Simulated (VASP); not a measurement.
# RuPtN2 with PBE + TS: from relaxation to properties, part 3 of 5

Aim: relax RuPtN2, then compute properties on the relaxed cell. The cell is invented: it takes the structure of a Materials Project entry for RuN (space group 216 there), with some of its atoms replaced by other elements, volume scaled by an estimate. It may not be a known or stable phase.

VASP 6.6.1, plane waves and PAW; the level of theory is named at each step.

Still holding for the runs below: This run has no spin polarisation, although Ru can carry a moment. The k-mesh is coarse for a metal.

So far. Step 2 (Rough relaxation of the start cell): It ends with a largest force of 0.032 eV/Å and a pressure of -0.09 GPa. Step 3 (Full relaxation (PBE + TS)): It ends with a largest force of 0.002 eV/Å and a pressure of 0.02 GPa. The relaxed cell has a = 3.233, c = 4.743 Å (conventional setting).

## 4. Density, ELF and potential (PBE + TS)

Level of this step: PBE with TS, no spin polarisation; plane waves and PAW (Pt, Ru_pv, N); invented cell (VASP).

The relaxed cell gets a fresh self-consistent run, on a basis set for its own volume, to fix the density and to check the remaining stress.

INCAR

```
SYSTEM = RuPtN2
PREC = Accurate
ENCUT = 520
EDIFF = 1E-06
NELM = 100
ISMEAR = -1
SIGMA = 0.05
LREAL = .FALSE.
ALGO = Normal
GGA = PE
IVDW = 20
NBANDS = 23
LORBIT = 11
LWAVE = .FALSE.
LCHARG = .TRUE.
ISIF = 2
LELF = .TRUE.
LVHAR = .TRUE.
```

POSCAR

```
RuPtN2
1.0
    3.2329769831      0.0000000000      0.0000000000
    0.0000000000      3.2329769831      0.0000000000
    0.0000000000      0.0000000000      4.7428489493
Pt Ru N
1 1 2
Direct
    0.0000000000      0.0000000000      0.0000000000
    0.5000000000      0.5000000000      0.5000000000
    0.0000000000      0.5000000000      0.7265014171
    0.5000000000      0.0000000000      0.2734985829
```

KPOINTS

```
Automatic mesh
0
Gamma
6 6 4
0 0 0
```

PAW data sets: Pt, Ru_pv and N (PBE family, release 64).

Command:

```bash
> mpirun -np 2 vasp_std
```

Numbers of over 12 decimals in the logs are rounded to 6 here.

Output:

```text
[banner, memory and clock lines left out]
running    2 mpi-ranks, on    1 nodes
 distrk:  each k-point on    2 cores,    1 groups
 distr:  one band on    1 cores,    2 groups

 POSCAR found type information on POSCAR PtRuN
 POSCAR found :  3 types and       4 ions
 LDA part: xc-table for (Slater+PW92), standard interpolation
|                                                                             |
|           W    W    AA    RRRRR   N    N  II  N    N   GGGG   !!!           |
|           W    W   A  A   R    R  NN   N  II  NN   N  G    G  !!!           |
|           W    W  A    A  R    R  N N  N  II  N N  N  G       !!!           |
|           W WW W  AAAAAA  RRRRR   N  N N  II  N  N N  G  GGG   !            |
|           WW  WW  A    A  R   R   N   NN  II  N   NN  G    G                |
|           W    W  A    A  R    R  N    N  II  N    N   GGGG   !!!           |
|                                                                             |
|     The number of bands has been changed from the values supplied in        |
|     The orbitals not found in the WAVECAR file will be initialized with     |
|     random numbers, which is usually adequate. For correlated               |
|     calculations, however, you should redo the groundstate calculation.     |
|     I found NBANDS = 23. Now, NBANDS = 24.                                  |
|                                                                             |

 POSCAR, INCAR and KPOINTS ok, starting setup
 FFT: planning ... GRIDC
 FFT: planning ... GRID_SOFT
 FFT: planning ... GRID
 WAVECAR not read
 entering main loop
       N       E                     dE             d eps       ncg     rms          rms(c)
DAV:   1     0.270859534108E+03    0.27086E+03   -0.19102E+04  1488   0.140E+03
DAV:   2    -0.226537230944E+02   -0.29351E+03   -0.28061E+03  1704   0.378E+02
DAV:   3    -0.339494826089E+02   -0.11296E+02   -0.11173E+02  1744   0.784E+01
DAV:   4    -0.340592903067E+02   -0.10981E+00   -0.10976E+00  1624   0.796E+00
DAV:   5    -0.340613305814E+02   -0.20403E-02   -0.20402E-02  1800   0.101E+00    0.352E+01
DAV:   6    -0.307273706700E+02    0.33340E+01   -0.23990E+01  1688   0.421E+01    0.160E+01
DAV:   7    -0.296761740223E+02    0.10512E+01   -0.47434E+00  1568   0.224E+01    0.130E+01
DAV:   8    -0.301097737632E+02   -0.43360E+00   -0.25974E+00  1632   0.151E+01    0.747E+00
DAV:   9    -0.295662159476E+02    0.54356E+00   -0.18768E+00  1624   0.112E+01    0.979E-01
DAV:  10    -0.295598784423E+02    0.63375E-02   -0.40352E-02  1648   0.148E+00    0.310E-01
DAV:  11    -0.295598943366E+02   -0.15894E-04   -0.24757E-03  1800   0.339E-01    0.142E-01
DAV:  12    -0.295599328258E+02   -0.38489E-04   -0.15314E-04  1744   0.106E-01    0.355E-02
DAV:  13    -0.295599373390E+02   -0.45132E-05   -0.17954E-05  1768   0.383E-02    0.103E-02
DAV:  14    -0.295599380908E+02   -0.75181E-06   -0.17441E-06  1424   0.934E-03
 augmentation electrons   34.190647
 total        electrons   34.190647
 augmentation electrons   4128.05943842270
 total        electrons   4128.05943842270
 augmentation electrons   8.844388
 soft         electrons   25.346259
 total        electrons   34.190647
 translations:           2           2           1
   1 F= -.30799808E+02 E0= -.30788063E+02  d E =-.234909E-01
```

Run time: 19 s. Hardware: 2 MPI ranks of AMD EPYC 9R14 (Zen 4), shared host; peak memory 0.25 GiB.

OUTCAR, selected parts (step 4):

```text
  LATTYP: Found a simple tetragonal cell.
 ALAT       =     3.2329769831
 C/A-ratio  =     1.4670221824

The static configuration has the point symmetry D_2d.

 Found     30 irreducible k-points:

   k-points           NKPTS =     30   k-points in BZ     NKDIM =     30   number of bands    NBANDS=     24

   ENCUT  =  520.0 eV  38.22 Ry    6.18 a.u.   6.01  6.01  8.82*2*pi/ulx,y,z

   NELECT =      34.0000    total number of electrons

 E-fermi :   9.0087

 k-point     1 :       0.0000    0.0000    0.0000
  band No.  band energies     occupation
    ...
     14       6.1680      2.00000
     15       7.3869      2.00000
     16       8.1426      2.00000
     17       8.3804      1.99999
     18       8.3804      1.99999
     19       9.3397      0.00266
     20      12.4527      0.00000
     21      12.6902      0.00000
     22      12.6902      0.00000
     23      16.8349      0.00000
    ...

 k-point     2 :       0.1667    0.0000    0.0000
  band No.  band energies     occupation
    ...
     12       4.9891      2.00000
     13       5.8166      2.00000
     14       6.0086      2.00000
     15       6.9226      2.00000
     16       7.4509      2.00000
     17       9.0905      0.32612
     18       9.1523      0.10723
     19       9.9736      0.00000
     20      12.1381      0.00000
     21      12.2288      0.00000
    ...

  Hirshfeld charges:
            ion         q(e)
   ------------------------------
      1     Pt       0.26690976
      2     Ru       0.27830243
      3     N       -0.27260609
      4     N       -0.27260609

  Edisp (eV):   -1.23987

  Total       0.01415     0.01415     0.00180     0.00000     0.00000     0.00000
  in kB       0.45719     0.45719     0.05831     0.00000     0.00000     0.00000
  external pressure =        0.32 kB  Pullay stress =        0.00 kB

  energy-cutoff  :      520.00
  volume of cell :       49.57
      direct lattice vectors                 reciprocal lattice vectors
     3.232976983  0.000000000  0.000000000     0.309312440  0.000000000  0.000000000
     0.000000000  3.232976983  0.000000000     0.000000000  0.309312440  0.000000000
     0.000000000  0.000000000  4.742848949     0.000000000  0.000000000  0.210843738

 POSITION                                       TOTAL-FORCE (eV/Angst)
 -----------------------------------------------------------------------------------
      0.00000      0.00000      0.00000        -0.000000      0.000000      0.000000
      1.61649      1.61649      2.37142         0.000000     -0.000000      0.000000
      0.00000      1.61649      3.44569         0.000000      0.000000     -0.002194
      1.61649      0.00000      1.29716         0.000000      0.000000      0.002194
 -----------------------------------------------------------------------------------
    total drift:                                0.000000      0.000000     -0.000000

  FREE ENERGIE OF THE ION-ELECTRON SYSTEM (eV)
  ---------------------------------------------------
  free  energy   TOTEN  =       -30.7998079787 eV

  energy  without entropy=      -30.7763170887  energy(sigma->0) =      -30.78806253

[... 5 parts as in an earlier step ...]

[... 6 further parts left out ...]
```

This step gave:

```
SCF cycles : 14
bands      : 24
pressure   : 0.03242 GPa
```

Valence electrons inside each PAW sphere by angular momentum. Sphere charges, by row:

| atom | s (e) | p (e) | d (e) | tot (e) |
| --- | --- | --- | --- | --- |
| Pt1 | 0.612 | 0.648 | 8.089 | 9.349 |
| Ru2 | 0.379 | 6.306 | 6.073 | 12.76 |
| N3 | 1.263 | 2.379 | 0 | 3.642 |
| N4 | 1.263 | 2.379 | 0 | 3.642 |

ELF in the ac plane at fractional y = 0.000, with atoms of Pt and N within 0.2 Å of it. It is the smooth field of the valence electrons, not physical close to the nuclei.

Ten even steps from '0' (0.00) to '9' (0.82):
```
00013432112343100
00013432112343100
11223332222333221
43333332222333333
44433322222233344
33322222222222233
22111112222111112
11111111111111111
00000111111110000
00000111111110000
00000112222110000
00001234444321000
00012456776542100
00014689999864100
00135899999985310
11136897667986311
22247985225897422
33347996226997433
44336998668996334
44344799999974434
11234578998754321
00013345665433100
00012333333332100
10002332222332000
```
Columns run along a (3.2 Å), rows up along c (4.7 Å). Atoms in or near the plane, at fractional coordinates: Pt at (0.00, 0.00), N at (0.50, 0.27).

Valence density in the ac plane at fractional y = 0.000, with atoms of Pt and N within 0.2 Å of it. It is the smooth field of the valence electrons, not physical close to the nuclei.

Ten even steps from '0' (0.0 e/Å³) to '9' (3.8 e/Å³):
```
98653100000013568
76532100000012356
55321000000001235
33211000000001123
11100000000000011
00000000000000000
00000000000000000
00000000000000000
00000000000000000
00000000000000000
00000000000000000
00000000000000000
00000001111000000
00000012332100000
00000124554210000
00001247887421000
00001258998521000
00011358998531100
11111247887421111
33221234554321223
55432122222212345
76542111111112456
98653110000113568
99753210000123579
```
Columns run along a (3.2 Å), rows up along c (4.7 Å). Atoms in or near the plane, at fractional coordinates: Pt at (0.00, 0.00), N at (0.50, 0.27).

Electrostatic potential energy in the ac plane at fractional y = 0.000, with atoms of Pt and N within 0.2 Å of it. With pseudopotentials it is smooth inside the atoms' cores, unlike the true potential.

Ten even steps from '0' (-65 eV) to '9' (3 eV):
```
00014799999974100
00125799999975210
12346899999986432
44578999999998754
77889999999999887
99999999999999999
99999999999999999
99999999999999999
99999999999999999
99999999999999999
99999999999999999
99999999999999999
99999999999999999
99999998888999999
99999975335799999
99999841111489999
99999731441379999
99999731331379999
77888851111588887
44578885335888754
12346888888886432
00125799999975210
00014799999974100
00013689999863100
```
Columns run along a (3.2 Å; values clipped at the 3rd and 97th percentile), rows up along c (4.7 Å). Atoms in or near the plane, at fractional coordinates: Pt at (0.00, 0.00), N at (0.50, 0.27).

In this run the pressure is 0.03 GPa, small enough to go on.

## 5. Band structure (PBE + TS)

The mesh alone shows little of the dispersion and can miss band extrema, so KPOINTS_OPT adds a path through the symmetry points after the self-consistent cycle.

INCAR

```
SYSTEM = RuPtN2
PREC = Accurate
ENCUT = 520
EDIFF = 1E-06
NELM = 100
ISMEAR = -1
SIGMA = 0.05
LREAL = .FALSE.
ALGO = Normal
GGA = PE
IVDW = 20
NBANDS = 31
LORBIT = 11
LWAVE = .FALSE.
LCHARG = .FALSE.
KPAR = 2
```

POSCAR is that of step 4.

KPOINTS is that of step 4.

KPOINTS_OPT

```
Line mode
16
Line-mode
Reciprocal
  0.00000000   0.00000000   0.00000000 GAMMA
  0.00000000   0.50000000   0.00000000 X

  0.00000000   0.50000000   0.00000000 X
  0.50000000   0.50000000   0.00000000 M

  0.50000000   0.50000000   0.00000000 M
  0.00000000   0.00000000   0.00000000 GAMMA

  0.00000000   0.00000000   0.00000000 GAMMA
  0.00000000   0.00000000   0.50000000 Z

  0.00000000   0.00000000   0.50000000 Z
  0.00000000   0.50000000   0.50000000 R

  0.00000000   0.50000000   0.50000000 R
  0.50000000   0.50000000   0.50000000 A

  0.50000000   0.50000000   0.50000000 A
  0.00000000   0.00000000   0.50000000 Z

  0.00000000   0.50000000   0.00000000 X
  0.00000000   0.50000000   0.50000000 R

  0.50000000   0.50000000   0.00000000 M
  0.50000000   0.50000000   0.50000000 A
```

Command:

```bash
> mpirun -np 2 vasp_std
```

Output:

```text
[... set-up lines as in an earlier step ...]
 entering main loop
       N       E                     dE             d eps       ncg     rms          rms(c)
DAV:   1     0.278757192924E+03    0.27876E+03   -0.18177E+04  1884   0.109E+03
DAV:   2    -0.221699878812E+02   -0.30093E+03   -0.28321E+03  2119   0.323E+02
DAV:   3    -0.339791902248E+02   -0.11809E+02   -0.11631E+02  2246   0.672E+01
DAV:   4    -0.340607125391E+02   -0.81522E-01   -0.81421E-01  2049   0.597E+00
DAV:   5    -0.340614203607E+02   -0.70782E-03   -0.70780E-03  2022   0.538E-01    0.352E+01
DAV:   6    -0.307162897875E+02    0.33451E+01   -0.13625E+01  2029   0.326E+01    0.158E+01
DAV:   7    -0.296994984590E+02    0.10168E+01   -0.33226E+00  1938   0.180E+01    0.130E+01
DAV:   8    -0.300994416618E+02   -0.39994E+00   -0.20210E+00  2035   0.115E+01    0.744E+00
DAV:   9    -0.295624685653E+02    0.53697E+00   -0.15944E+00  2014   0.853E+00    0.793E-01
DAV:  10    -0.295598781167E+02    0.25904E-02   -0.23559E-02  2049   0.897E-01    0.260E-01
DAV:  11    -0.295599002897E+02   -0.22173E-04   -0.86583E-04  2091   0.180E-01    0.124E-01
DAV:  12    -0.295599343464E+02   -0.34057E-04   -0.10023E-04  2014   0.670E-02    0.331E-02
DAV:  13    -0.295599370630E+02   -0.27166E-05   -0.14999E-05  2036   0.297E-02    0.901E-03
DAV:  14    -0.295599381066E+02   -0.10437E-05   -0.16048E-06  1783   0.790E-03    0.325E-03
DAV:  15    -0.295599381845E+02   -0.77871E-07   -0.13900E-07  1170   0.237E-03
 augmentation electrons   34.190652
 total        electrons   34.190652
 augmentation electrons   4128.05943842270
 total        electrons   4128.05943842270
 augmentation electrons   8.844385
 soft         electrons   25.346267
 total        electrons   34.190652
 translations:           2           2           1
   1 F= -.30799810E+02 E0= -.30788066E+02  d E =-.234892E-01
 Start KPOINTS_OPT (optional k-point list driver)
k-point batch [1-30\144]
       N       E                     dE             ncg
DAV:   1     0.531022698842E+04   -0.19935E+05     1884
DAV:   2    -0.356839196450E+04   -0.88786E+04     2091
DAV:   3    -0.388446417743E+04   -0.31607E+03     2290
DAV:   4    -0.388680687535E+04   -0.23427E+01     1902
DAV:   5    -0.388683257700E+04   -0.25702E-01     2174
DAV:   6    -0.388683305006E+04   -0.47306E-03     2194
DAV:   7    -0.388683305999E+04   -0.99338E-05     2199
DAV:   8    -0.388683306020E+04   -0.21343E-06     1573
[...]
k-point batch [121-144\144]
       N       E                     dE             ncg
DAV:   1     0.104306915488E+05   -0.28403E+05     1512
DAV:   2     0.353967966617E+04   -0.68910E+04     1699
DAV:   3     0.329010887898E+04   -0.24957E+03     1804
DAV:   4     0.328827301504E+04   -0.18359E+01     1545
DAV:   5     0.328825287239E+04   -0.20143E-01     1694
DAV:   6     0.328825250347E+04   -0.36892E-03     1713
DAV:   7     0.328825249570E+04   -0.77684E-05     1694
DAV:   8     0.328825249554E+04   -0.15866E-06     1299
```

Run time: 49 s. Hardware: 2 MPI ranks; peak memory 0.38 GiB; 95 s of CPU time.

From OUTCAR (step 5):

```text
   k-points           NKPTS =     30   k-points in BZ     NKDIM =     30   number of bands    NBANDS=     31

   NELECT =      34.0000    total number of electrons

 E-fermi :   9.0088

 k-point     1 :       0.0000    0.0000    0.0000
  band No.  band energies     occupation
    ...
     14       6.1680      2.00000
     15       7.3871      2.00000
     16       8.1428      2.00000
     17       8.3805      1.99999
     18       8.3805      1.99999
     19       9.3398      0.00266
     20      12.4529      0.00000
     21      12.6904      0.00000
     22      12.6904      0.00000
     23      16.8350      0.00000
    ...

  Hirshfeld charges:
            ion         q(e)
   ------------------------------
      1     Pt       0.26678738
      2     Ru       0.27836827
      3     N       -0.27257783
      4     N       -0.27257783

  Edisp (eV):   -1.23987

  Total       0.01247     0.01247     0.00037     0.00000     0.00000     0.00000
  in kB       0.40298     0.40298     0.01204     0.00000     0.00000     0.00000
  external pressure =        0.27 kB  Pullay stress =        0.00 kB

 POSITION                                       TOTAL-FORCE (eV/Angst)
 -----------------------------------------------------------------------------------
      0.00000      0.00000      0.00000        -0.000000     -0.000000      0.000000
      1.61649      1.61649      2.37142        -0.000000      0.000000      0.000000
      0.00000      1.61649      3.44569         0.000000     -0.000000     -0.002288
      1.61649      0.00000      1.29716        -0.000000     -0.000000      0.002288
 -----------------------------------------------------------------------------------
    total drift:                                0.000000      0.000000     -0.000000

  FREE ENERGIE OF THE ION-ELECTRON SYSTEM (eV)
  ---------------------------------------------------
  free  energy   TOTEN  =       -30.7998104824 eV

  energy  without entropy=      -30.7763212853  energy(sigma->0) =      -30.78806588

[... 9 parts as in an earlier step ...]

[... 8 further parts left out ...]
```

Spin-orbit coupling is off here; with elements this heavy it splits and shifts levels by tenths of an eV or more.

Numbers from this step:

* SCF cycles: 15
* bands: 31
* pressure: 0.02727 GPa

Electronic bands along the path, in eV, zero at the Fermi level; # counts the bands kept:

| point | #9 | #10 | #11 | #12 | #13 | #14 | #15 | #16 |
| --- | --- | --- | --- | --- | --- | --- | --- | --- |
| Γ | -2.84 | -1.62 | -0.87 | -0.63 | -0.63 | 0.33 | 3.44 | 3.68 |
| 0.47 of the way | -3.04 | -2.33 | -1.48 | 0.21 | 0.53 | 1.39 | 2.59 | 3.16 |
| X | -2.53 | -2.17 | -1.42 | -0.31 | 0.50 | 0.99 | 1.98 | 2.87 |
| 0.53 of the way | -2.45 | -1.85 | -1.13 | -1.13 | -0.12 | 0.59 | 1.17 | 1.76 |
| M | -2.25 | -1.96 | -1.23 | -1.03 | -0.47 | -0.34 | -0.34 | 0.40 |
| 0.53 of the way | -3.12 | -2.35 | -1.48 | -0.53 | 1.29 | 2.07 | 2.40 | 2.49 |
| Γ | -2.84 | -1.62 | -0.87 | -0.63 | -0.63 | 0.33 | 3.44 | 3.68 |
| 0.53 of the way | -2.78 | -1.70 | 0.16 | 0.16 | 0.28 | 1.17 | 3.15 | 3.33 |
| Z | -2.72 | -1.78 | 0.94 | 0.94 | 1.64 | 2.31 | 2.67 | 2.85 |
| 0.47 of the way | -2.77 | -1.94 | -0.78 | 0.08 | 1.08 | 2.26 | 2.62 | 2.67 |
| R | -2.21 | -2.06 | -1.74 | -1.67 | 0.95 | 1.16 | 2.36 | 2.53 |
| 0.53 of the way | -2.61 | -2.28 | -1.40 | -1.27 | 0.21 | 1.08 | 1.26 | 2.00 |
| A | -3.14 | -2.64 | -1.73 | -1.05 | -0.31 | -0.31 | 1.23 | 1.52 |
| 0.53 of the way | -2.77 | -2.16 | -0.69 | -0.63 | 0.69 | 1.05 | 2.62 | 2.63 |
| Z | -2.72 | -1.78 | 0.94 | 0.94 | 1.64 | 2.31 | 2.67 | 2.85 |
| jump to X | -2.53 | -2.17 | -1.42 | -0.31 | 0.50 | 0.99 | 1.98 | 2.87 |
| 0.47 of the way | -2.57 | -2.15 | -1.58 | -1.17 | 0.72 | 1.65 | 1.85 | 2.65 |
| R | -2.21 | -2.06 | -1.74 | -1.67 | 0.95 | 1.16 | 2.36 | 2.53 |
| jump to M | -2.25 | -1.96 | -1.23 | -1.03 | -0.47 | -0.34 | -0.34 | 0.40 |
| 0.47 of the way | -2.58 | -2.46 | -1.64 | -1.06 | -0.32 | -0.32 | 0.51 | 1.00 |
| A | -3.14 | -2.64 | -1.73 | -1.05 | -0.31 | -0.31 | 1.23 | 1.52 |

Of the projections kept (Pt, Ru, N), the largest for each band there; the rest of the weight can lie on other orbitals:

| point | #9 | #10 | #11 | #12 | #13 | #14 | #15 | #16 |
| --- | --- | --- | --- | --- | --- | --- | --- | --- |
| Γ | Pt 0.89 | Ru 0.88 | Ru 0.61 | Pt 0.53 | Pt 0.53 | N 0.53 | N 0.47 | N 0.44 |
| X | Pt 0.94 | Ru 0.73 | Pt 0.53 | Pt 0.43 | Ru 0.64 | Ru 0.57 | Pt 0.36 | Ru 0.55 |
| M | Pt 0.79 | Pt 0.63 | Pt 0.87 | Ru 0.84 | Ru 0.50 | Ru 0.46 | Ru 0.46 | Ru 0.84 |
| Γ | Pt 0.89 | Ru 0.88 | Ru 0.61 | Pt 0.53 | Pt 0.53 | N 0.53 | N 0.47 | N 0.44 |
| Z | Pt 1.00 | Ru 1.00 | Pt 0.59 | Pt 0.59 | Ru 0.38 | Ru 0.51 | N 0.75 | Ru 0.64 |
| R | Pt 0.63 | Ru 0.69 | Ru 0.96 | Pt 0.54 | Ru 0.38 | Pt 0.42 | Ru 0.63 | Ru 0.49 |

There is no gap at this level.

[end of part 3 of 5]

[Lines on the potential files, build, host, timing and source positions are cut from VASP's logs without a mark.]

[Logs are printed without paths, hosts, clocks, repeated set-up lines and the standing remarks that a program may print on its own settings, such as how far it seeks lower states.]

[Hosts, paths, dates, database ids (printed as entryN), source tags and the programs' standing remarks are cut or masked in the printed files.]

[A measured line is paired with the nearest computed mode of its activity, which favours agreement.]

[In band tables of VASP the shares of atoms and orbitals are scaled to a sum of 1 inside the atoms' spheres.]
